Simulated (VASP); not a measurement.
# KYO$_{2}$ (space group R-3m): computed properties

Calculation: PBEsol GGA, VASP's PBE PAW potentials (set 64) (plane waves; VASP 6.6.1).

- space group: R-3m (166)
- cell: a = b = 3.4377 Å, c = 18.4818 Å, α = β = 90.00°, γ = 120.00°
- volume per atom: 15.76 Å³/atom
- band gap (over mesh and band path): 3.97 eV
- smallest direct gap (over mesh and band path): 4.21 eV
- band-edge character: indirect, Γ to F
- density: 4.21 g/cm³
- mean ε∞ (independent particles): 3.83

Space group R-3m, hexagonal axes (No. 166); a = b = 3.438 Å, c = 18.482 Å, α = β = 90.00°, γ = 120.00°

```csv
atom,site,symmetry,x,y,z
K,3a,-3m,0.0000,0.0000,0.0000
Y,3b,-3m,0.0000,0.0000,0.5000
O,6c,3m,0.0000,0.0000,0.2287
```
(The calculation used a cell of 4 atoms; values per cell refer to that cell.)

The structure comes from a computed database's KYO2 entry (R-3m); how it stands against other phases isn't given here. It was relaxed first. Symmetry was kept, so distortions that lower it aren't found.
